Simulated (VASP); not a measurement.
```xyz
5
Lattice="4.8314 0.0000 0.0000 -2.4157 4.1841 0.0000 0.0000 0.0000 8.1589" Properties=species:S:1:pos:R:3 pbc="T T T"
Ba     0.0000     0.0000     0.0000
Cd     2.4157     1.3947     5.1633
Cd     0.0000     2.7894     2.9956
Sb     2.4157     1.3947     2.1653
Sb     0.0000     2.7894     5.9936
```

The numbers are results of PBE GGA, VASP's PBE PAW potentials (set 64) (plane waves; VASP), not measurements. Settings: 400 eV cut-off, 7×7×4 Γ-centred mesh, Fermi-Dirac smearing of 0.050 eV, potentials Ba_sv Cd Sb.

### Question
Give the force on each atom (eV/Å).

### Answer

| atom | Fx | Fy | Fz |
|---|---|---|---|
| Ba1 | 0.000 | 0.000 | 0.000 |
| Cd2 | 0.000 | 0.000 | 0.006 |
| Cd3 | 0.000 | 0.000 | -0.006 |
| Sb4 | 0.000 | 0.000 | -0.103 |
| Sb5 | 0.000 | 0.000 | 0.103 |

### Question
Give the stress tensor in GPa (positive for a compressed cell).

### Answer

```
0.68  0.00  0.00
0.00  0.68  0.00
0.00  0.00  0.30
```
The pressure is its mean diagonal, 0.55 GPa.

The structure comes from a computed database's BaCd2Sb2 entry (P-3m1); how it stands against other phases isn't given here. The cell was not relaxed at this level. The run is one of a series of settings (ISMEAR = -1, SIGMA = 0.05 against the base run), some of them coarse on purpose.
